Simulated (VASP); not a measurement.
A convergence study with VASP on MgH2 (rutile): one setting is varied, all else stays as given below, so the limit is that of these other settings. ε∞ is the independent-particle value.

```
MgH2
1.0
    4.52000     0.00000     0.00000
    0.00000     4.52000     0.00000
    0.00000     0.00000     3.02000
Mg H
2 4
Direct
  0.00000   0.00000   0.00000
  0.50000   0.50000   0.50000
  0.30400   0.30400   0.00000
  0.80400   0.19600   0.50000
  0.19600   0.80400   0.50000
  0.69600   0.69600   0.00000
```

Method: PBE GGA, VASP's PBE PAW potentials (set 64) (plane waves; VASP). The tightest run used: 550 eV cut-off, 4×4×6 Γ-centred mesh, Gaussian smearing of 0.050 eV, potentials Mg H.

```
setting     mean ε∞  bands
----------  -------  -----
NBANDS = 5     2.26      5
NBANDS = 6     3.08      6
NBANDS = 8     3.74      8
```

Question: These are the cheaper rows. Estimate the results at NBANDS = 132, and how far the last row shown lies from them.

Answer: 
| quantity | tightest run | last row shown is off by |
|---|---|---|
| mean ε∞ | 4.01 | -0.27 |

The compound is MgH2 in the rutile structure. The cell was not relaxed at this level.
